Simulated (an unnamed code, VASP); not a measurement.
# Be (linear Be chain) in two plane-wave programs

One calculation is typed for both programs; each brings its own data sets. How far apart do they land? The structure shown is the end of the unnamed-code relaxation below. Other levels of theory on this material are compared in a session of their own.

Main program and level: unnamed code; plane waves, with VASP 6.6.1 beside it; RPBE.

**1. The starting structure**

The cell holds 1 atom: 1 Be. Cell: a = 7.500 Å, b = 7.500 Å, c = 2.169 Å, α = 90.0°, β = 90.0°, γ = 90.0°. Vacuum lies along a and b. The structure's axis is c.

**2. The unnamed code: relaxation, RPBE**

The unnamed code runs on its default PAW (the set named soft_2) files.

This run makes the geometry at which the two programs are then compared.

File input.yaml:

```yaml
crystal:
  lattice:
    - [7.5, 0.0, 0.0]
    - [0.0, 7.5, 0.0]
    - [0.0, 0.0, 1.7856]
  atoms:
    - { symbol: Be, position: [0.5, 0.5, 0.0], spin: 0.5 }
magnetization:
  spin_polarized: true
kpoints:
  mp_grid: { grid: [1, 1, 45] }
scf:
  occupations: { method: fermi_dirac, width: 0.05 }
hamiltonian:
  xc: rpbe
relax:
  cell: { fix: [a, b, alpha, beta, gamma] }
  max_steps: 60
```

Run with:

```console
$ dft run input.yaml --threads 4 --pin off --max-ram 8192MiB --backend cpu --events-out ev --progress --plain --runs-dir out
```

Numbers of over 12 decimals in the logs are rounded to 6 here.

Output:

```text
Engine: dft, x86_64-unknown-linux-gnu
Pseudopotentials: kind: paw
Pseudopotential: Be, paw, valence charge 2, recommended cutoff 420 eV (normal), Be.paw
Functional definition: RPBE
  parameter kappa = 0.804
  parameter beta = 0.066725
  exchange = rpbe_x(kappa = kappa, mu = beta*pi^2/3)
  correlation = pbe_c(beta = beta)
Crystal: 1 atoms, lattice volume = 100.440 Å³
Basis set: ecut = 420 eV, 1925 PW (Γ), exchange–correlation on 108×108×24 points (8 copies of the dense FFT grid, shifted against one another)
Bands: 6, of which v1, the nominal top of the filled ones, is band 1 counted from 1 (0 counted from 0)
Symmetry: 16 space group operations
Space group: P4/mmm (ITA 123), of the structure as read, at distance tolerance 4.6e-5 Å
Magnetic group: BNS 123.339 (UNI 999), of the structure as read, at distance tolerance 4.6e-5 Å
k-points: 23 of 45
Non-local potential: Be, projectors of the file, l = 0: 2, l = 1: 2, l = 2: 1
PAW form: soft (Blöchl's): semilocal exchange-correlation on the pseudo side does not see the compensation charge
PAW frozen core: Be, regenerated for the run's functional, and the local potential with it (the file was generated under x = pbe(κ = 0.804, μ = 0.219515), c = pbe(β = 0.066725))
PAW one-centre angular grid: Be, 110 points (default); XC on 64 Gauss nodes
Initial density: superposition of atomic densities (neutral atoms: chi_scale 0, normalization atom)
Starting moments: Σ|m| = 0.5 μB on 1 of 1 site
Initial wavefunctions: pseudopotential atomic-orbital guess
Functional: x = rpbe, c = pbe(β = 0.066725)
SCF iter   1: F=—  HF=-91.410575 eV  |F-HF|=—  |Δ(HF+E_count)|=         —  Δρ=2.18e-2 (↑1.73e-2 ↓2.18e-2)  dr2=1.96e0  dr2_m=3.38e-2  M=0.007 μB ∫|m|=0.014 μB  β_m=0.30  ethr=3.10e-3  ⟨swp⟩=5.8  Hψ=3058  notcnv=0
preconditioner: auto → none  [insulator: Δε(μ)=0.317 eV  Ē_g=9.864 eV  σ=0.050 eV  W_gap=0.92  n_scr=8 (ndim 8)  ℏωp=5.2 eV  f_vac=0.490  D(μ)=0.14/eV (n_scr^D=0)  ε∞_Penn≈1.3]
SCF iter   2: F=—  HF=-90.986811 eV  |F-HF|=—  |Δ(HF+E_count)|=   4.24e-1  Δρ=1.05e-2 (↑1.00e-2 ↓1.05e-2)  dr2=5.41e-1  dr2_m=5.74e-3  M=0.140 μB ∫|m|=0.140 μB  β_m=0.30  ethr=3.10e-3  ⟨swp⟩=2.5  Hψ=873  notcnv=0  defer=31
preconditioner: auto → LDOS  [metal: Δε(μ)=0.088 eV  Ē_g=9.125 eV  σ=0.050 eV  W_gap=0.36  n_scr=8 (ndim 8)  ℏωp=5.2 eV  f_vac=0.525  D(μ)=1.35/eV (n_scr^D=8)]
spin=Collinear: LDOS preconditioning applied to the charge; magnetization (m = ρ↑ − ρ↓) channel mixes plain (no charge-response kernel on spin).
SCF iter   3: F=—  HF=-90.872555 eV  |F-HF|=—  |Δ(HF+E_count)|=   1.14e-1  Δρ=3.12e-3 (↑2.08e-3 ↓3.12e-3)  dr2=4.69e-2  dr2_m=7.73e-4  M=0.360 μB ∫|m|=0.360 μB  β_m=1.00  ethr=3.10e-3  ⟨swp⟩=2.3  Hψ=508  notcnv=0  defer=31
SCF iter   4: F=—  HF=-90.862470 eV  |F-HF|=—  |Δ(HF+E_count)|=   1.01e-2  Δρ=2.24e-3 (↑2.24e-3 ↓7.48e-4)  dr2=3.54e-3  dr2_m=1.48e-3  M=0.360 μB ∫|m|=0.360 μB  β_m=1.00  ethr=2.34e-3  ⟨swp⟩=2.8  Hψ=467  notcnv=0  defer=33
SCF iter   5: F=—  HF=-90.869535 eV  |F-HF|=—  |Δ(HF+E_count)|=   7.06e-3  Δρ=1.67e-3 (↑5.57e-4 ↓1.67e-3)  dr2=4.13e-3  dr2_m=8.79e-4  M=0.403 μB ∫|m|=0.403 μB  β_m=1.00  ethr=1.77e-4  ⟨swp⟩=2.3  Hψ=493  notcnv=0  defer=33
SCF iter   6: F=—  HF=-90.870573 eV  |F-HF|=—  |Δ(HF+E_count)|=   1.04e-3  Δρ=1.01e-3 (↑3.76e-4 ↓1.01e-3)  dr2=1.30e-3  dr2_m=2.79e-4  M=0.422 μB ∫|m|=0.422 μB  β_m=1.00  ethr=1.77e-4  ⟨swp⟩=2.1  Hψ=429  notcnv=0  defer=33
SCF iter   7: F=—  HF=-90.871122 eV  |F-HF|=—  |Δ(HF+E_count)|=   5.49e-4  Δρ=4.22e-4 (↑4.22e-4 ↓1.29e-4)  dr2=2.63e-4  dr2_m=2.96e-5  M=0.424 μB ∫|m|=0.424 μB  β_m=1.00  ethr=6.52e-5  ⟨swp⟩=2.0  Hψ=484  notcnv=0  defer=33
SCF iter   8: F=—  HF=-90.871117 eV  |F-HF|=—  |Δ(HF+E_count)|=   5.00e-6  Δρ=2.96e-4 (↑2.96e-4 ↓1.22e-4)  dr2=2.29e-4  dr2_m=8.00e-6  M=0.425 μB ∫|m|=0.425 μB  β_m=0.30  ethr=1.32e-5  ⟨swp⟩=2.3  Hψ=348  notcnv=0  defer=33
Mixer restart at iter 8: flushing history
spin-set hold released at iteration 8 (site moments contracting): the magnetisation degrees of freedom join the quasi-Newton model from the next iteration; the mixer history was flushed
SCF iter   9: F=—  HF=-90.871079 eV  |F-HF|=—  |Δ(HF+E_count)|=   3.81e-5  Δρ=2.28e-4 (↑2.28e-4 ↓1.00e-4)  dr2=1.45e-4  dr2_m=4.46e-6  M=0.426 μB ∫|m|=0.426 μB  β_m=0.65  ethr=1.14e-5  ⟨swp⟩=1.5  Hψ=265  notcnv=0  defer=33
SCF iter  10: F=—  HF=-90.871017 eV  |F-HF|=—  |Δ(HF+E_count)|=   6.12e-5  Δρ=4.82e-5 (↑4.82e-5 ↓3.96e-5)  dr2=5.19e-6  dr2_m=1.90e-7  M=0.428 μB ∫|m|=0.428 μB  β_m=0.82  ethr=7.25e-6  ⟨swp⟩=2.6  Hψ=332  notcnv=0  defer=33
SCF iter  11: F=—  HF=-90.870761 eV  |F-HF|=—  |Δ(HF+E_count)|=   2.57e-4  Δρ=2.06e-5 (↑1.46e-5 ↓2.06e-5)  dr2=4.36e-7  dr2_m=1.58e-7  M=0.429 μB ∫|m|=0.429 μB  β_m=0.91  ethr=2.59e-7  ⟨swp⟩=2.0  Hψ=468  notcnv=0  defer=33
[...]
SCF iter   2: F=—  HF=-91.482326 eV  |F-HF|=—  |Δ(HF+E_count)|=   9.56e-6  Δρ=3.95e-5 (↑3.95e-5 ↓3.95e-5)  dr2=8.68e-7  dr2_m=1.37e-13  M=-0.000 μB ∫|m|=0.000 μB  β_m=0.63  ethr=9.17e-8  ⟨swp⟩=2.0  Hψ=322  notcnv=0
SCF iter   3: F=—  HF=-91.482336 eV  |F-HF|=—  |Δ(HF+E_count)|=   1.00e-5  Δρ=2.09e-6 (↑2.09e-6 ↓2.09e-6)  dr2=2.99e-9  dr2_m=9.63e-15  M=-0.000 μB ∫|m|=0.000 μB  β_m=0.69  ethr=4.34e-8  ⟨swp⟩=2.0  Hψ=322  notcnv=0
SCF iter   4: F=—  HF=-91.482336 eV  |F-HF|=—  |Δ(HF+E_count)|=   3.71e-8  Δρ=1.39e-7 (↑1.39e-7 ↓1.39e-7)  dr2=3.48e-11  dr2_m=1.54e-15  M=-0.000 μB ∫|m|=0.000 μB  β_m=0.84  ethr=1.50e-10  ⟨swp⟩=2.0  Hψ=322  notcnv=0
SCF iter   5: F=-91.482336 eV  HF=-91.482336 eV  |F-HF|=1.76e-11  |Δ(HF+E_count)|=   1.15e-7  Δρ=3.59e-8 (↑3.59e-8 ↓3.54e-8)  dr2=4.51e-12  dr2_m=2.01e-16  M=-0.000 μB ∫|m|=0.000 μB  ethr=1.00e-12  ⟨swp⟩=7.3  Hψ=834  notcnv=0
the starting moments were not kept: the SCF closed with an absolute magnetisation of 1.2e-8 μB, where they sum to 0.5 μB in size (1 site). That is at most 0.1 of that sum. Measured as dr2_m measures the in/out step, that magnetisation stands 4.0e-17 eV from none, at or under the dr2_threshold of 1.0e-11 eV: it is no larger than a step whose dr2_m would equal this threshold.
SCF 7 converged in 5 iterations: F = -91.482336 eV  dr2 = 4.51e-12
  greatest PAW one-centre occupation: 0.418 electrons in one spin orbital (limit 2), on the Be atom at site 0 (counted from 0), in its partial waves of l = 0
relax step   7: F+E_penalty+E_count = -91.48233584 eV  Δ(F+E_penalty+E_count) = -2.177e-3 eV  max|allowed force component| = 0.000e0 eV/Å  Δτ_max = 0.0000 Å  P = -0.046 GPa  Ω = 121.853 Å³  fix = [a, b, alpha, beta, gamma]  reactions: a -0.098, b -0.098 GPa  stress off target by 5.78e-2 GPa on what of the cell is left free  SCF on the basis re-selected at this cell (its energy is not comparable with the rows above)  (5 SCF iters)
[...]
relax step   8: F+E_penalty+E_count = -91.48236673 eV  Δ(F+E_penalty+E_count) = -3.089e-5 eV  max|allowed force component| = 0.000e0 eV/Å  Δτ_max = 0.0000 Å  P = -0.064 GPa  Ω = 122.032 Å³  energy of the carried Pulay correction = -3.193e-6 eV  fix = [a, b, alpha, beta, gamma]  reactions: a -0.098, b -0.098 GPa  (5 SCF iters, dr2 threshold 8.35e-9 eV, accepted)
[...]
relax step   9: F+E_penalty+E_count = -91.48236911 eV  Δ(F+E_penalty+E_count) = -2.383e-6 eV  max|allowed force component| = 0.000e0 eV/Å  Δτ_max = 0.0000 Å  P = -0.064 GPa  Ω = 122.032 Å³  fix = [a, b, alpha, beta, gamma]  reactions: a -0.098, b -0.098 GPa  stress off target by 3.36e-3 GPa on what of the cell is left free  SCF on the basis re-selected at this cell (its energy is not comparable with the rows above)  (3 SCF iters)
basis re-selected at this cell: Δ(F+E_penalty+E_count) = -2.383e-6 eV, ΔP = +0.000 GPa vs the last step (what re-selecting the basis moved, of the pressure what is left beyond the Pulay correction that the steps carried, after the strain that the cell walked since its last selection, with what the two solves' SCF thresholds leave and, on support functions, any second-order correction that the steps lacked; it is no measure of the basis error at this ecutwfc). This SCF's stress stands 3.36e-3 GPa from its target on what of the cell is left free (relax.cell.stress_tol is 5.00e-2 GPa) and its largest allowed force component is 0.00e0 eV/Å (relax.f_tol is 1.00e-2 eV/Å): [rest of the remark cut]
SCF converged after 3 iterations
Magnetization: -0.0000 μB (1.0000 up, 1.0000 down)
Absolute magnetization: 0.0000 μB (∫|ρ↑−ρ↓|, with the PAW one-centre terms)
Spin contamination: 0.0000 ħ² per cell (⟨S²⟩ above its minimum at these occupations)
Per-site moments (μB) at R_I (Å): [(-4.442320736217722e-8, 0.894901)]
Free energy (F): -91.482369 eV
Harris-Foulkes:  -91.482369 eV  (|F-HF|=1.11e-8)
Internal energy: -91.481316 eV  (E = F + TS)
E sigma→0 (E₀):  -91.481842 eV
Entropy (-TS):   -0.001053 eV (-1.053 meV/atom)
Fermi energy:    -2.314032 eV
--- Per-component energies (eV) ---
  E_band       = -9.404202
  E_kinetic    = 15.037936
  E_local      = -47.694592  (includes V_loc(G=0)·N_el)
  E_nonlocal   = 5.678824
  E_hartree    = 17.862453
  E_xc         = -16.877153
  E_vxc        = -16.701399  (∫ρ·V_xc dr)
  E_paw        = -60.543050  (= ΣΔE_a)
  E_vpaw       = -1.449878  (= ΣTr[D̂ρ^β])
  E_aug_tail   = -0.000000  (compensation charges beyond the density's cutoff)
  E_ewald      = -4.939268
  E_core_change = -0.006466  (= ΣΔE_core)
  E_smearing   = -0.001053  (= −TS)
  E_closure    = -0.000000  (closes the sum)
  Σ components = -91.482369   (vs F -91.482369, Δ=0.00e0)
--- Forces (eV/Å), atoms counted from 1 ---
  atom   1  Be    -0.00000000    -0.00000000    -0.00000000
  max |Σ_I F_I| component: 8.87e-31 eV/Å
--- Stress (GPa, compression-positive) ---
       -0.098127      -0.000000       0.000000
       -0.000000      -0.098127       0.000000
        0.000000       0.000000       0.003358
  P = ⅓ Tr σ = -0.0643 GPa (-0.643 kbar)
--- Relaxed structure (7 steps of the walk, 7 accepted, 2 SCFs on fresh bases) ---
  F+E_penalty+E_count = -91.48236911 eV   max|allowed force component| = 0.000e0 eV/Å   (the final SCF, on the basis selected at the relaxed cell)
  cell:  # Å, volume = 122.0319 Å³
    - [7.5, 0.0, 0.0]
    - [0.0, 7.5, 0.0]
    - [0.0, 0.0, 2.169456]
  atoms:
    - { symbol: Be, position: [0.5, 0.5, 0.0] }
```

It took 9.6 s on 4 threads of Intel Xeon 6975P-C (Granite Rapids), shared host.

**3. VASP: single point, RPBE**

The same cell, functional, mesh and smearing now go to VASP, with its own data sets.

Lines of VASP's logs that name or quote its potential files are left out.

File INCAR:

```
SYSTEM = Be
PREC = Accurate
ENCUT = 600
EDIFF = 1E-06
NELM = 200
ISMEAR = -1
SIGMA = 0.05
LREAL = .FALSE.
ALGO = Normal
GGA = RP
NBANDS = 7
ISPIN = 2
MAGMOM = -0
LORBIT = 11
LWAVE = .FALSE.
LCHARG = .FALSE.
ISIF = 2
LASPH = .TRUE.
GGA_COMPAT = .FALSE.
```

File POSCAR:

```
Be
1.0
    7.5000000000      0.0000000000      0.0000000000
    0.0000000000      7.5000000000      0.0000000000
    0.0000000000      0.0000000000      2.1694563633
Be
1
Direct
    0.5000000000      0.5000000000      0.0000000000
```

File KPOINTS:

```
Automatic mesh
0
Gamma
1 1 45
0 0 0
```

Potentials, in the order of the species: Be (PBE family, release 64).

Run with:

```console
$ mpirun -np 1 vasp_std
```

Output:

```text
[banner, memory and clock lines left out]
running    1 mpi-ranks, on    1 nodes
 distrk:  each k-point on    1 cores,    1 groups
 distr:  one band on    1 cores,    1 groups

 POSCAR found type information on POSCAR Be
 POSCAR found :  1 types and       1 ions
|                                                                             |
|               ----> ADVICE to this user running VASP <----                  |
|                                                                             |
|     You enforced a specific xc type in the INCAR file but a different       |
|     [... a line on the potential file left out ...]
|     I HOPE YOU KNOW WHAT YOU ARE DOING!                                     |
|                                                                             |

 LDA part: xc-table for (Slater+PW92), standard interpolation
 POSCAR, INCAR and KPOINTS ok, starting setup
 FFT: planning ... GRIDC
 FFT: planning ... GRID_SOFT
 FFT: planning ... GRID
 WAVECAR not read
 entering main loop
       N       E                     dE             d eps       ncg     rms          rms(c)
DAV:   1     0.272666158266E+01    0.27267E+01   -0.63378E+02   644   0.178E+02
DAV:   2    -0.141907530967E+01   -0.41457E+01   -0.31040E+01   854   0.178E+01
DAV:   3    -0.157937541470E+01   -0.16030E+00   -0.16030E+00   763   0.469E+00
DAV:   4    -0.158014122618E+01   -0.76581E-03   -0.76581E-03  1106   0.373E-01
DAV:   5    -0.158014189055E+01   -0.66437E-06   -0.66403E-06   805   0.848E-03    0.264E+00
DAV:   6    -0.142541276659E+01    0.15473E+00   -0.87767E-02   805   0.988E-01    0.157E+00
DAV:   7    -0.131725035555E+01    0.10816E+00   -0.31045E-01   756   0.159E+00    0.186E-01
DAV:   8    -0.131576366136E+01    0.14867E-02   -0.64577E-03   672   0.396E-01    0.757E-02
DAV:   9    -0.131500777826E+01    0.75588E-03   -0.34376E-03   700   0.206E-01    0.336E-02
DAV:  10    -0.131577216644E+01   -0.76439E-03   -0.10109E-03   686   0.201E-01    0.186E-02
DAV:  11    -0.131581033676E+01   -0.38170E-04   -0.41334E-05   672   0.494E-02    0.505E-03
DAV:  12    -0.131591156593E+01   -0.10123E-03   -0.68742E-05   644   0.689E-02    0.410E-03
DAV:  13    -0.131591407364E+01   -0.25077E-05   -0.33007E-05   644   0.450E-02    0.143E-03
DAV:  14    -0.131591389894E+01    0.17471E-06   -0.46179E-06   700   0.195E-02
   1 F= -.13159139E+01 E0= -.13154217E+01  d E =-.984409E-03  mag=     0.0000
```

Parts of OUTCAR (step 3):

```text
ion  position               nearest neighbor table
   1  0.500  0.500  0.000-

  LATTYP: Found a simple tetragonal cell.
 ALAT       =     7.5000000000
 C/A-ratio  =     0.2892608484

 Subroutine GETGRP returns: Found 16 space group operations
 (whereof 16 operations were pure point group operations)

The static configuration has the point symmetry D_4h.

 Found     23 irreducible k-points:

   k-points           NKPTS =     23   k-points in BZ     NKDIM =     23   number of bands    NBANDS=      7

   dimension x,y,z NGX =    60 NGY =   60 NGZ =   18
   dimension x,y,z NGXF=   120 NGYF=  120 NGZF=   36

   ENCUT  =  600.0 eV  44.10 Ry    6.64 a.u.  14.98 14.98  4.33*2*pi/ulx,y,z

   NELECT =       2.0000    total number of electrons

 k-points in reciprocal lattice and weights: Automatic mesh
   0.00000000  0.00000000  0.00000000       0.022
   0.00000000  0.00000000  0.02222222       0.044
   0.00000000  0.00000000  0.04444444       0.044
   0.00000000  0.00000000  0.06666667       0.044
   0.00000000  0.00000000  0.08888889       0.044
   0.00000000  0.00000000  0.11111111       0.044
   0.00000000  0.00000000  0.13333333       0.044
   0.00000000  0.00000000  0.15555556       0.044
   0.00000000  0.00000000  0.17777778       0.044
[...]
0.00000000  0.00000000  0.46666667       0.044
   0.00000000  0.00000000  0.48888889       0.044

 average (electrostatic) potential at core
       1 -42.7160

 E-fermi :  -2.3811

 spin component 1
 k-point     1 :       0.0000    0.0000    0.0000
  band No.  band energies     occupation
      1      -6.3868      1.00000
      2      -2.1228      0.00567
      3      -2.1228      0.00567
      4      -0.0255      0.00000
      5       1.3534      0.00000
      6       2.9989      0.00000
    ...

 k-point     2 :       0.0000    0.0000    0.0222
  band No.  band energies     occupation
      1      -6.3755      1.00000
      2      -2.1075      0.00418
      3      -2.1075      0.00418
      4      -0.0108      0.00000
      5       1.3692      0.00000
      6       3.0145      0.00000
    ...

 k-point     3 :       0.0000    0.0000    0.0444
  band No.  band energies     occupation
      1      -6.3417      1.00000
      2      -2.0616      0.00167
      3      -2.0616      0.00167
      4       0.0335      0.00000
      5       1.4166      0.00000
      6       3.0613      0.00000
    ...

 k-point     4 :       0.0000    0.0000    0.0667
  band No.  band energies     occupation
      1      -6.2856      1.00000
      2      -1.9850      0.00036
      3      -1.9850      0.00036
      4       0.1071      0.00000
      5       1.4955      0.00000
      6       3.1392      0.00000
    ...

 k-point     5 :       0.0000    0.0000    0.0889
  band No.  band energies     occupation
      1      -6.2072      1.00000
      2      -1.8780      0.00004
      3      -1.8780      0.00004
      4       0.2101      0.00000
      5       1.6059      0.00000
      6       3.2484      0.00000
    ...

 k-point     6 :       0.0000    0.0000    0.1111
  band No.  band energies     occupation
      1      -6.1069      1.00000
      2      -1.7405      0.00000
      3      -1.7405      0.00000
      4       0.3423      0.00000
      5       1.7480      0.00000
      6       3.3886      0.00000
    ...

  Total       -0.0752546     -0.0752546      0.0022208      0.0000000      0.0000000     -0.0000000
  in kB       -0.9880300     -0.9880300      0.0291566      0.0000000      0.0000000     -0.0000000
  external PRESSURE =      -0.6489678 kB  Pullay stress =       0.0000000 kB

  energy-cutoff  :      600.00
  volume of cell :      122.03
      direct lattice vectors                 reciprocal lattice vectors
     7.500000000  0.000000000  0.000000000     0.133333333  0.000000000  0.000000000
     0.000000000  7.500000000  0.000000000     0.000000000  0.133333333  0.000000000
     0.000000000  0.000000000  2.169456363     0.000000000  0.000000000  0.460944971

 POSITION                                       TOTAL-FORCE (eV/Angst)
 -----------------------------------------------------------------------------------
      3.75000      3.75000      0.00000         0.000000      0.000000      0.000000
 -----------------------------------------------------------------------------------
    total drift:                                0.000000      0.000000      0.000000

  FREE ENERGIE OF THE ION-ELECTRON SYSTEM (eV)
  ---------------------------------------------------
  free  energy   TOTEN  =        -1.3159138989 eV

  energy  without entropy=       -1.3149294902  energy(sigma->0) =       -1.31542169

 total charge
# of ion       s       p       d       tot
------------------------------------------
    1        0.508   0.370   0.000   0.878

 magnetization (x)
# of ion       s       p       d       tot
------------------------------------------
    1        0.000   0.000   0.000   0.000

[... 6 further parts left out ...]
```

**4. Comparison**

Known differences besides the potentials themselves: the cutoff is 420 eV in the unnamed code and 600 eV in VASP; the unnamed code makes its cores anew for this functional, VASP keeps those of its PBE data sets; the unnamed code's pressure holds a Pulay correction, VASP's none. Total energies have different zeros and are not compared.

The two programs side by side:

```csv
quantity,unnamed code,VASP,difference
pressure (GPa),-0.06,-0.06,0.00
```

**5. Results**

| Quantity | Value |
| --- | --- |
| difference in pressure (single point, RPBE) | 6.0e-4 GPa |

In words: The difference in pressure is 6.0e-4 GPa (single point, RPBE), within the 1 GPa picked in this series as the mark of a large difference. 3 further pairs of this series are not shown here. How closely two codes agree says nothing of how well the functional describes the real material.

[Lines on the potential files, build, host, timing and source positions are cut from VASP's logs without a mark.]

[Logs are printed without paths, hosts, clocks, repeated set-up lines and the standing remarks that a program may print on its own settings, such as how far it seeks lower states.]

[Hosts, paths, dates, database ids (printed as entryN), source tags and the programs' standing remarks are cut or masked in the printed files.]

[VASP runs that did not converge can be left out without a line of their own.]
